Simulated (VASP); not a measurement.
TbO:

```xyz
2
Lattice="2.7838 0.0000 0.0000 0.0000 2.7838 0.0000 0.0000 0.0000 2.7838" Properties=species:S:1:pos:R:3 pbc="T T T"
Tb    0.0000    0.0000    0.0000
O     1.3919    1.3919    1.3919
```

The cell comes from a database or a generator and needn't be the stable form of this composition.

Base run:

- Program: VASP 6.6.1
- Functional: r2SCAN
- Potentials or basis: VASP PAW PBE potentials, release 64 (Tb, O)
- Cutoff: 520 eV
- k mesh: 7 × 7 × 7
- Occupations: gaussian, width 0.05 eV
- Spin: no spin polarisation
- Hubbard terms: Tb f U = 3 eV

Its results: band gap on the k mesh none (metal or under the smearing width); pressure 38.5 GPa.

Problem. The run is repeated on the same cell with these changes: spin from no spin polarisation to collinear spin, random start; hubbard terms from Tb f U = 3 eV to none. What comes out?

Solution. Band gap on the k mesh none (metal or under the smearing width); pressure 42.5 GPa; net moment 6.20 μB per cell; site moments Tb +5.93; O +0.01 μB.

Several settings changed at once, so the effect can't be laid on one alone.

Caveats: the pressure on the cell as given is tens of GPa; the PAW data sets were made with another functional, which shifts forces and pressure a little; an odd number of electrons without spin polarisation forces a metal (some runs); a magnetic or distorted state may lie lower (some runs); U without spin polarisation on a metal has little footing (some runs); the magnetic or orbital state may not be the lowest (some runs); spin-orbit coupling is left out, which moves the levels of the heavy elements (some runs).

Not every run made on this cell is shown here.

Wall-clock times with 2 atoms in the input: r2SCAN single point, 60 s; r2SCAN+U single point, 72 s. They ran on one MPI rank of Intel Xeon 6975P-C (Granite Rapids). Launch command: `mpirun -np 1 vasp_std > vasp.out`. The times give a sense of scale, and aren't a controlled comparison. The hosts were shared, so the times are rough.
